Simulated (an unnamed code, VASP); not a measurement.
# Cross-check of WS2 between VASP and the unnamed code

Aim: how closely do two programs agree when they are given the same cell, functional and k mesh? Of the first pair: The structure shown is the end of the unnamed-code relaxation below.

Main program and level: unnamed code; plane waves, with VASP 6.6.1 beside it; PBE.

**1. The starting structure**

The cell holds 3 atoms: 1 W and 2 S. Cell: a = 3.188 Å, b = 3.188 Å, c = 29.500 Å, α = 90.0°, β = 90.0°, γ = 120.0°. Vacuum lies along c.

**2. The unnamed code: relaxation, PBE**

The unnamed code runs on its default PAW (the set named soft_2) files.

This run makes the geometry at which the two programs are then compared.

input.yaml

```yaml
crystal:
  lattice:
    - [3.1876840329, 0.0, 0.0]
    - [-1.5938420165, 2.7606153518, 0.0]
    - [0.0, 0.0, 29.5]
  atoms:
    - { symbol: W, position: [0.3333333333, 0.6666666667, 0.5] }
    - { symbol: S, position: [0.6666666667, 0.3333333333, 0.5532708694] }
    - { symbol: S, position: [0.6666666667, 0.3333333333, 0.4467291306] }
  periodic: [true, true, false]
kpoints:
  mp_grid: { grid: [6, 6, 1] }
hamiltonian:
  xc: pbe
scf:
  occupations: { method: fermi_dirac, width: 0.02 }
relax:
  f_tol: 0.01
output:
  write_density: true
  write_potential: true
  elf: true
  volumetric_format: npy
```

Started as:

```
> dft run input.yaml --threads 3 --pin off --max-ram 92160MiB --backend cuda --devices 1 --max-vram 13GiB --events-out ev --progress --plain --runs-dir out
```

Numbers of over 12 decimals in the logs are rounded to 6 here.

Log:

```text
GPUs: using 1 of 1 available (devices: 1).
Engine: dft, x86_64-unknown-linux-gnu
Pseudopotentials: kind: paw
Pseudopotential: W, paw, valence charge 14, recommended cutoff 420 eV (normal), W.paw
Pseudopotential: S, paw, valence charge 6, recommended cutoff 420 eV (normal), S.paw
Functional definition: PBE
  parameter kappa = 0.804
  parameter beta = 0.066725
  exchange = pbe_x(kappa = kappa, mu = beta*pi^2/3)
  correlation = pbe_c(beta = beta)
device memory: the entry about to start is reckoned to put 2.0 GiB on a device that reports 28.5 GiB free (of which the cap on the GPU budget leaves the run 13.0 GiB)
GPU FFT provider: cuFFT
GPU libraries: cuBLAS 13.8.2, cuFFT 12.4.0, cuSOLVER 12.3.4
Crystal: 3 atoms, lattice volume = 259.599 Å³
Basis set: ecut = 420 eV, 5127 PW (Γ), exchange–correlation on 48×48×400 points (8 copies of the dense FFT grid, shifted against one another)
Bands: 17, of which v1, the nominal top of the filled ones, is band 13 counted from 1 (12 counted from 0)
Symmetry: 12 space group operations
Space group: P-6m2 (ITA 187), of the structure as read, at distance tolerance 6.4e-5 Å
k-points: 7 of 36 (time reversal used)
Non-local potential: W, projectors of the file, l = 0: 3, l = 1: 2, l = 2: 2, l = 3: 1
Non-local potential: S, projectors of the file, l = 0: 2, l = 1: 2, l = 2: 2
PAW form: soft (Blöchl's): semilocal exchange-correlation on the pseudo side does not see the compensation charge
PAW one-centre angular grid: W, 590 points (default); XC on 64 Gauss nodes
PAW one-centre angular grid: S, 110 points (default); XC on 64 Gauss nodes
Initial density: superposition of atomic densities (neutral atoms: chi_scale 0, normalization atom), corrected by the library's trained network
Initial wavefunctions: pseudopotential atomic-orbital guess
GPU buffer pool allocated for 115200 grid points (all kernels)
GPU transforms: local potential and band sums: pruned to the plane-wave sphere, on 24×24×200
Functional: x = pbe(κ = 0.804, μ = 0.219515), c = pbe(β = 0.066725)
SCF iter   1: F=—  HF=-12191.427192 eV  |F-HF|=—  |Δ(HF+E_count)|=         —  Δρ=2.61e-3  dr2=2.14e-2  ethr=1.77e-3  ⟨swp⟩=15.9  Hψ=1213  notcnv=0
preconditioner: auto → none  [insulator: Δε(μ)=1.802 eV  Ē_g=8.650 eV  σ=0.020 eV  W_gap=1.00  n_scr=16 (ndim 8)  ℏωp=9.8 eV  f_vac=0.761  D(μ)=0.00/eV (n_scr^D=0)  ε∞_Penn≈2.3]
SCF iter   2: F=—  HF=-12191.441185 eV  |F-HF|=—  |Δ(HF+E_count)|=   1.40e-2  Δρ=2.78e-3  dr2=6.51e-2  ethr=8.24e-5  ⟨swp⟩=4.9  Hψ=413  notcnv=0
SCF iter   3: F=—  HF=-12191.432229 eV  |F-HF|=—  |Δ(HF+E_count)|=   8.96e-3  Δρ=9.91e-4  dr2=1.77e-3  ethr=8.24e-5  ⟨swp⟩=4.0  Hψ=269  notcnv=0
SCF iter   4: F=—  HF=-12191.434238 eV  |F-HF|=—  |Δ(HF+E_count)|=   2.01e-3  Δρ=2.32e-4  dr2=9.45e-5  ethr=6.80e-6  ⟨swp⟩=3.4  Hψ=281  notcnv=0
SCF iter   5: F=—  HF=-12191.434288 eV  |F-HF|=—  |Δ(HF+E_count)|=   4.96e-5  Δρ=6.42e-5  dr2=4.75e-6  ethr=3.64e-7  ⟨swp⟩=4.1  Hψ=290  notcnv=0
SCF iter   6: F=-12191.434295 eV  HF=-12191.434295 eV  |F-HF|=2.99e-8  |Δ(HF+E_count)|=   7.73e-6  Δρ=1.32e-5  dr2=3.30e-7  ethr=9.62e-9  ⟨swp⟩=18.4  Hψ=1450  notcnv=0
SCF 1 converged in 6 iterations: F = -12191.434295 eV  dr2 = 3.30e-7
  Residual-converged pass: ⟨swp⟩=1.1  Hψ=148  notcnv=0  max |occ|·‖R‖ = 6.6e-9 eV (tolerance 1.0e-8 eV)  dr2=3.30e-7  dr2_onsite=9.99e-9  max |Δocc| = 0.0e0
  greatest PAW one-centre occupation: 1.000 electrons in one spin orbital (limit 2), on the W atom at site 0 (counted from 0), in its partial waves of l = 0
relax step   1: F+E_penalty+E_count = -12191.43429533 eV  Δ(F+E_penalty+E_count) = +0.000e0 eV  max|allowed force component| = 3.890e-3 eV/Å  Δτ_max = 0.0000 Å  (6 SCF iters, dr2 threshold 2.50e-6 eV, accepted)
device memory: the entry about to start is reckoned to put 2.0 GiB on a device that reports 26.2 GiB free (of which the cap on the GPU budget leaves the run 13.0 GiB)
GPU FFT provider: cuFFT
GPU libraries: cuBLAS 13.8.2, cuFFT 12.4.0, cuSOLVER 12.3.4
Initial density: handed on by an earlier stage of this run
Initial wavefunctions: those handed on with the density
GPU buffer pool allocated for 115200 grid points (all kernels)
GPU transforms: local potential and band sums: pruned to the plane-wave sphere, on 24×24×200
iter 1 solved again at ethr=1.32e-9 eV; its pass at ethr=3.10e-3 eV (dr2=3.43e-7 eV) is discarded
SCF iter   1: F=—  HF=-12191.434334 eV  |F-HF|=—  |Δ(HF+E_count)|=         —  Δρ=1.32e-5  dr2=3.39e-7  ethr=1.32e-9  ⟨swp⟩=1.6  Hψ=413  notcnv=0
preconditioner: auto → none  [insulator: Δε(μ)=1.808 eV  Ē_g=8.676 eV  σ=0.020 eV  W_gap=1.00  n_scr=16 (ndim 8)  ℏωp=9.8 eV  f_vac=0.762  D(μ)=0.00/eV (n_scr^D=0)  ε∞_Penn≈2.3]
SCF iter   2: F=—  HF=-12191.434295 eV  |F-HF|=—  |Δ(HF+E_count)|=   3.86e-5  Δρ=9.67e-6  dr2=6.25e-7  ethr=1.30e-9  ⟨swp⟩=2.4  Hψ=224  notcnv=0
SCF iter   3: F=—  HF=-12191.434295 eV  |F-HF|=—  |Δ(HF+E_count)|=   4.94e-8  Δρ=5.69e-6  dr2=1.49e-7  ethr=1.30e-9  ⟨swp⟩=2.7  Hψ=213  notcnv=0
SCF iter   4: F=-12191.434295 eV  HF=-12191.434295 eV  |F-HF|=1.70e-9  |Δ(HF+E_count)|=   2.04e-8  Δρ=2.19e-6  dr2=1.51e-8  ethr=3.85e-10  ⟨swp⟩=15.4  Hψ=1280  notcnv=0
SCF 2 converged in 4 iterations: F = -12191.434295 eV  dr2 = 1.51e-8
relax step   2: F+E_penalty+E_count = -12191.43429547 eV  Δ(F+E_penalty+E_count) = -1.357e-7 eV  max|allowed force component| = 4.016e-3 eV/Å  Δτ_max = 0.0000 Å  (4 SCF iters, accepted)
device memory: the entry about to start is reckoned to put 2.7 GiB on a device that reports 26.2 GiB free (of which the cap on the GPU budget leaves the run 13.0 GiB)
NSCF: frozen V_eff on 7 k-points
the band table was solved once a step of the walk had ended and its energy, with any forces and stress, was formed, with the checks that follow a solve (1019 applications of the Hamiltonian). They found nothing against the state; the energy, forces and stress were not computed again (output.eigenvalues in the input reference)
SCF converged after 4 iterations
Free energy (F): -12191.434295 eV
Harris-Foulkes:  -12191.434295 eV  (|F-HF|=1.70e-9)
Internal energy: -12191.434295 eV  (E = F + TS)
E sigma→0 (E₀):  -12191.434295 eV
Fermi energy:    -4.811238 eV
--- Per-component energies (eV) ---
  E_band       = -622.293308
  E_kinetic    = 664.978772
  E_local      = -42867.112202  (includes V_loc(G=0)·N_el)
  E_nonlocal   = 57.244477
  E_hartree    = 21035.949752
  E_xc         = -461.618515
  E_vxc        = -414.291553  (∫ρ·V_xc dr)
  E_paw        = -9763.057102  (= ΣΔE_a)
  E_vpaw       = -135.022138  (= ΣTr[D̂ρ^β])
  E_aug_tail   = -0.000060  (compensation charges beyond the density's cutoff)
  E_ewald      = 19142.180582
  E_smearing   = -0.000000  (= −TS)
  E_closure    = -0.000000  (closes the sum)
  Σ components = -12191.434295   (vs F -12191.434295, Δ=0.00e0)
--- Forces (eV/Å), atoms counted from 1 ---
  atom   1  W     -0.00000000     0.00000000     0.00000000
  atom   2  S      0.00000000    -0.00000000    -0.00401581
  atom   3  S      0.00000000    -0.00000000     0.00401581
  max |Σ_I F_I| component: 2.31e-17 eV/Å
--- Band table (eV; the first three rows and the last of 7) ---
  k-point 0: bands = [... 9 lower, -7.8145, -7.3313, -7.3313, -5.7559, -2.8443, -2.8443, -2.6957, -2.6957]
  k-point 1: bands = [... 9 lower, -8.1370, -7.9249, -7.1151, -6.0770, -3.3614, -3.0145, -2.9289, -2.1472]
  k-point 2: bands = [... 9 lower, -8.7720, -7.6230, -7.3252, -6.9019, -3.1665, -3.1338, -2.1011, -1.2777]
  k-point 6: bands = [... 9 lower, -9.5885, -8.9419, -8.0781, -5.7158, -3.9080, -2.3794, -1.7068, -0.2309]
--- Relaxed structure (2 steps of the walk, 2 accepted, 0 SCFs on fresh bases) ---
  F+E_penalty+E_count = -12191.43429547 eV   max|allowed force component| = 4.016e-3 eV/Å
  cell:  # Å, volume = 259.5991 Å³
    - [3.187684, 2.8867568510360978e-11, 0.0]
    - [-1.593842, 2.760615, 0.0]
    - [0.0, 0.0, 29.5]
  atoms:
    - { symbol: W, position: [0.333333, 0.666667, 0.5] }
    - { symbol: S, position: [0.666667, 0.333333, 0.553271] }
    - { symbol: S, position: [0.666667, 0.333333, 0.4467291306] }
```

Wall time 7.7 s (1 × NVIDIA H100 80GB HBM3 (shared by up to 6 runs) with 3 threads of AMD EPYC 7R13 (Zen 3), shared host); peak memory 0.96 GiB.

**3. VASP: single point, PBE, relaxed atoms in a fixed cell, pair 1**

The same cell, functional, mesh and smearing now go to VASP, with its own data sets.

Lines of VASP's logs that name or quote its potential files are left out.

INCAR

```
SYSTEM = WS2
PREC = Accurate
ENCUT = 520
EDIFF = 1E-06
NELM = 120
ISMEAR = -1
SIGMA = 0.02
LREAL = .FALSE.
ALGO = Normal
GGA = PE
NBANDS = 15
LASPH = .TRUE.
LORBIT = 11
LWAVE = .FALSE.
LCHARG = .FALSE.
ISIF = 2
LDIPOL = .TRUE.
IDIPOL = 3
DIPOL = 0.5 0.5 0.5
LVHAR = .TRUE.
GGA_COMPAT = .FALSE.
EFERMI = MIDGAP
NELMDL = -8
KPAR = 2
```

POSCAR

```
WS2
1.0
    3.1876840329      0.0000000000      0.0000000000
   -1.5938420165      2.7606153518      0.0000000000
    0.0000000000      0.0000000000     29.5000000000
W S
1 2
Direct
    0.3333333333      0.6666666667      0.5000000000
    0.6666666666      0.3333333334      0.5532708694
    0.6666666666      0.3333333334      0.4467291306
```

KPOINTS

```
Automatic mesh
0
Gamma
6 6 1
0 0 0
```

PAW data sets: W and S (PBE family, release 64).

Started as:

```
> mpirun -np 2 vasp_std
```

Log:

```text
[banner, memory and clock lines left out]
running    2 mpi-ranks, on    1 nodes
 distrk:  each k-point on    1 cores,    2 groups
 distr:  one band on    1 cores,    1 groups

 POSCAR found type information on POSCAR W S
 POSCAR found :  2 types and       3 ions
 LDA part: xc-table for (Slater+PW92), standard interpolation
 POSCAR, INCAR and KPOINTS ok, starting setup
 FFT: planning ... GRIDC
 FFT: planning ... GRID_SOFT
 FFT: planning ... GRID
 WAVECAR not read
 entering main loop
       N       E                     dE             d eps       ncg     rms          rms(c)
DAV:   1     0.142136892115E+03    0.14214E+03   -0.58924E+03   210   0.859E+02
DAV:   2    -0.674557255261E+01   -0.14888E+03   -0.13500E+03   375   0.158E+02
DAV:   3    -0.248225934615E+02   -0.18077E+02   -0.17909E+02   308   0.717E+01
DAV:   4    -0.251990167469E+02   -0.37642E+00   -0.37467E+00   289   0.128E+01
DAV:   5    -0.252084525187E+02   -0.94358E-02   -0.94305E-02   295   0.191E+00
DAV:   6    -0.252089207156E+02   -0.46820E-03   -0.46817E-03   290   0.430E-01
DAV:   7    -0.252089297154E+02   -0.89998E-05   -0.89996E-05   309   0.548E-02
DAV:   8    -0.252089301731E+02   -0.45772E-06   -0.45791E-06   227   0.117E-02    0.271E+01
DAV:   9    -0.239416060251E+02    0.12673E+01   -0.36278E+00   315   0.137E+01    0.117E+01
DAV:  10    -0.238056477837E+02    0.13596E+00   -0.11187E+00   280   0.862E+00    0.601E+00
DAV:  11    -0.237242366255E+02    0.81411E-01   -0.16714E-01   273   0.348E+00    0.914E-01
DAV:  12    -0.237230229924E+02    0.12136E-02   -0.28492E-02   301   0.116E+00    0.491E-01
DAV:  13    -0.237210667608E+02    0.19562E-02   -0.67310E-03   287   0.587E-01    0.182E-01
DAV:  14    -0.237209348926E+02    0.13187E-03   -0.57698E-04   280   0.190E-01    0.568E-02
[...]
DAV:  19    -0.237210565423E+02   -0.65074E-04   -0.50766E-06   238   0.990E-03    0.705E-03
DAV:  20    -0.237210661821E+02   -0.96398E-05   -0.23314E-07   231   0.322E-03    0.243E-03
DAV:  21    -0.237210931615E+02   -0.26979E-04   -0.72429E-07   191   0.301E-03    0.834E-04
DAV:  22    -0.237210970624E+02   -0.39009E-05   -0.57903E-07   226   0.193E-03    0.972E-04
DAV:  23    -0.237211055799E+02   -0.85175E-05   -0.25058E-07   211   0.160E-03    0.707E-04
DAV:  24    -0.237211084713E+02   -0.28914E-05   -0.83958E-08   217   0.888E-04    0.273E-04
DAV:  25    -0.237211102071E+02   -0.17358E-05   -0.35172E-08   203   0.523E-04    0.165E-04
DAV:  26    -0.237211109638E+02   -0.75669E-06   -0.15548E-08   203   0.345E-04
   1 F= -.23721111E+02 E0= -.23721111E+02  d E =-.282690E-20
```

OUTCAR, selected parts (step 3):

```text
ion  position               nearest neighbor table
   1  0.333  0.667  0.500-   2 2.42   3 2.42   2 2.42   3 2.42   2 2.42   3 2.42
   2  0.667  0.333  0.553-   1 2.42   1 2.42   1 2.42
   3  0.667  0.333  0.447-   1 2.42   1 2.42   1 2.42

  LATTYP: Found a hexagonal cell.
 ALAT       =     3.1876840329
 C/A-ratio  =     9.2543676524

 Subroutine GETGRP returns: Found 12 space group operations
 (whereof 12 operations were pure point group operations)

The static configuration has the point symmetry D_3h.

 Found      7 irreducible k-points:

   k-points           NKPTS =      7   k-points in BZ     NKDIM =      7   number of bands    NBANDS=     15

   dimension x,y,z NGX =    24 NGY =   24 NGZ =  224
   dimension x,y,z NGXF=    48 NGYF=   48 NGZF=  448

   ENCUT  =  520.0 eV  38.22 Ry    6.18 a.u.   5.93  5.93 54.85*2*pi/ulx,y,z

   NELECT =      18.0000    total number of electrons

 k-points in reciprocal lattice and weights: Automatic mesh
   0.00000000  0.00000000  0.00000000       0.028
   0.16666667 -0.00000000  0.00000000       0.167
   0.33333333  0.00000000  0.00000000       0.167
   0.50000000 -0.00000000  0.00000000       0.083
   0.16666667  0.16666667  0.00000000       0.167
   0.33333333  0.16666667  0.00000000       0.333
   0.33333333  0.33333333  0.00000000       0.056

 dipolmoment           0.000000      0.000000      0.000000 electrons x Angstroem

 average (electrostatic) potential at core
       1 -49.1027       2 -94.8024       3 -94.8024

 E-fermi :  -2.4459

 k-point     1 :       0.0000    0.0000    0.0000
  band No.  band energies     occupation
    ...
      5      -6.1766      2.00000
      6      -5.4388      2.00000
      7      -4.9523      2.00000
      8      -4.9523      2.00000
      9      -3.4050      2.00000
     10      -0.4732      0.00000
     11      -0.4732      0.00000
     12      -0.3289      0.00000
     13      -0.3289      0.00000
     14       1.6389      0.00000
    ...

 k-point     2 :       0.1667   -0.0000    0.0000
  band No.  band energies     occupation
    ...
      5      -6.4785      2.00000
      6      -5.7598      2.00000
      7      -5.5456      2.00000
      8      -4.7458      2.00000
      9      -3.7235      2.00000
     10      -0.9952      0.00000
     11      -0.6503      0.00000
     12      -0.5614      0.00000
     13       0.2148      0.00000
     14       2.4184      0.00000
    ...

 k-point     3 :       0.3333    0.0000    0.0000
  band No.  band energies     occupation
    ...
      5      -7.8133      2.00000
      6      -6.3927      2.00000
      7      -5.2630      2.00000
      8      -4.9450      2.00000
      9      -4.5381      2.00000
     10      -0.8181      0.00000
     11      -0.7793      0.00000
     12       0.2780      0.00000
     13       1.0711      0.00000
     14       3.2970      0.00000
    ...

  Total       -0.2692571     -0.2692571     -0.2405291      0.0000000      0.0000000      0.0000000
  in kB       -1.6617841     -1.6617841     -1.4844826      0.0000000      0.0000000      0.0000000
  external PRESSURE =      -1.6026836 kB  Pullay stress =       0.0000000 kB

  energy-cutoff  :      520.00
  volume of cell :      259.60
      direct lattice vectors                 reciprocal lattice vectors
     3.187684033  0.000000000  0.000000000     0.313707378  0.181119039  0.000000000
    -1.593842017  2.760615352  0.000000000     0.000000000  0.362238078  0.000000000
     0.000000000  0.000000000 29.500000000     0.000000000  0.000000000  0.033898305

 POSITION                                       TOTAL-FORCE (eV/Angst)
 -----------------------------------------------------------------------------------
     -0.00000      1.84041     14.75000         0.000000     -0.000000      0.000000
      1.59384      0.92021     16.32149        -0.000000      0.000000     -0.068095
      1.59384      0.92021     13.17851        -0.000000      0.000000      0.068095
 -----------------------------------------------------------------------------------
    total drift:                                0.000000     -0.000000     -0.000000

  FREE ENERGIE OF THE ION-ELECTRON SYSTEM (eV)
  ---------------------------------------------------
  free  energy   TOTEN  =       -23.7211109638 eV

  energy  without entropy=      -23.7211109638  energy(sigma->0) =      -23.72111096

 vacuum level on the upper side and lower side of the slab         2.348         2.348

 total charge
# of ion       s       p       d       tot
------------------------------------------
    1        0.558   0.696   4.213   5.467
    2        1.358   2.356   0.000   3.714
    3        1.358   2.356   0.000   3.714
--------------------------------------------------
tot          3.275   5.408   4.213  12.896

[... 3 further parts left out ...]
```

**4. Differences**

Known differences besides the potentials themselves: the unnamed code cuts the interaction across the vacuum, VASP repeats the sheet with a dipole correction (LDIPOL); the data sets hold 26 valence electrons in the unnamed code (on its default PAW (the set named soft_2) files) and 18 in VASP; the cutoff is 420 eV in the unnamed code and 520 eV in VASP. Total energies have different zeros and are not compared.

Both answers:

```
              quantity  unnamed  VASP  difference
gap on the k mesh (eV)   1.808  1.800      +0.007
```

Forces (eV/Å; atoms numbered as in POSCAR):

```
atom       unnamed x, y, z          VASP x, y, z
  W1   0.000, 0.000, 0.000   0.000, 0.000, 0.000
  S2  0.000, 0.000, -0.004  0.000, 0.000, -0.068
  S3   0.000, 0.000, 0.004   0.000, 0.000, 0.068
```

The forces differ by 30 meV/Å r.m.s., where the r.m.s. force is 0.002 eV/Å in the unnamed code and 0.032 eV/Å in VASP: the atoms lie near their places of rest in the unnamed code, so a percentage would say little (all taken over all components). A gap on the mesh is an upper bound, since the band edges may lie between its points; neither run holds spin-orbit coupling, which can move the band edges of a compound of W. Where the cell holds vacuum, a pressure given here is an average over it and none of the material.

**5. What the set-up changes**

Further runs change the set-up of one program: the unnamed code's method, potentials or start, or VASP's data sets, cutoff or form of LDA. The table gives the unnamed code less VASP for each quantity, since a change that brings one quantity closer may part another.

```
                                                      run  r.m.s. force difference (meV/Å)  gap on the k mesh (eV)
                                                 as above                               30                  0.0074
VASP with the data sets W_sv and S and a cutoff of 400 eV                              2.0                 -0.0030
```

**6. The unnamed code: relaxation, PBE**

The two programs are compared at the cell with which this relaxation starts, whose forces are those of its first step.

The structure compared here is the start of the unnamed-code relaxation; VASP solves that cell, so the two are compared at the walk's first step.

input.yaml, the sections that differ from step 2:

```yaml
crystal:
  lattice:
    - [3.1558071926, 0.0, 0.0]
    - [-1.5779035963, 2.7330091982, 0.0]
    - [0.0, 0.0, 29.5]
  atoms:
    - { symbol: W, position: [0.3333333333, 0.6666666667, 0.5] }
    - { symbol: S, position: [0.6666666667, 0.3333333333, 0.5532708694] }
    - { symbol: S, position: [0.6666666667, 0.3333333333, 0.4467291306] }
  periodic: [true, true, false]
# kpoints, hamiltonian, scf, relax: as in step 2
# output: removed
```

Started as:

```
> dft run input.yaml --threads 3 --pin off --max-ram 92160MiB --backend cuda --devices 1 --max-vram 13GiB --events-out ev --progress --plain --runs-dir out
```

Log:

```text
GPUs: using 1 of 1 available (devices: 1).
[...]
GPU FFT provider: cuFFT
GPU libraries: cuBLAS 13.8.2, cuFFT 12.4.0, cuSOLVER 12.3.4
Crystal: 3 atoms, lattice volume = 254.433 Å³
Basis set: ecut = 420 eV, 4935 PW (Γ), exchange–correlation on 48×48×400 points (8 copies of the dense FFT grid, shifted against one another)
Bands: 17, of which v1, the nominal top of the filled ones, is band 13 counted from 1 (12 counted from 0)
[...]
max |Σ_I F_I| component: 1.85e-17 eV/Å
--- Relaxed structure (4 steps of the walk, 4 accepted, 0 SCFs on fresh bases) ---
  F+E_penalty+E_count = -12191.42458896 eV   max|allowed force component| = 3.769e-4 eV/Å
  cell:  # Å, volume = 254.4331 Å³
    - [3.155807, 0.0, 0.0]
    - [-1.577904, 2.733009, 0.0]
    - [0.0, 0.0, 29.5]
  atoms:
    - { symbol: W, position: [0.333333, 0.666667, 0.5] }
    - { symbol: S, position: [0.666667, 0.333333, 0.553647] }
    - { symbol: S, position: [0.666667, 0.333333, 0.446353] }
[key lines of the parts left out:]
SCF converged after 3 iterations
Free energy (F): -12191.424589 eV
Fermi energy:    -4.703239 eV
```

It took 9.2 s on 1 × NVIDIA H100 80GB HBM3 (shared by up to 6 runs) with 3 threads of AMD EPYC 7R13 (Zen 3), shared host; peak memory 0.96 GiB.

(Continued in part 2 of 2.)

[Lines on the potential files, build, host, timing and source positions are cut from VASP's logs without a mark.]

[Logs are printed without paths, hosts, clocks, repeated set-up lines and the standing remarks that a program may print on its own settings, such as how far it seeks lower states.]

[Hosts, paths, dates, database ids (printed as entryN), source tags and the programs' standing remarks are cut or masked in the printed files.]

[VASP runs that did not converge can be left out without a line of their own.]
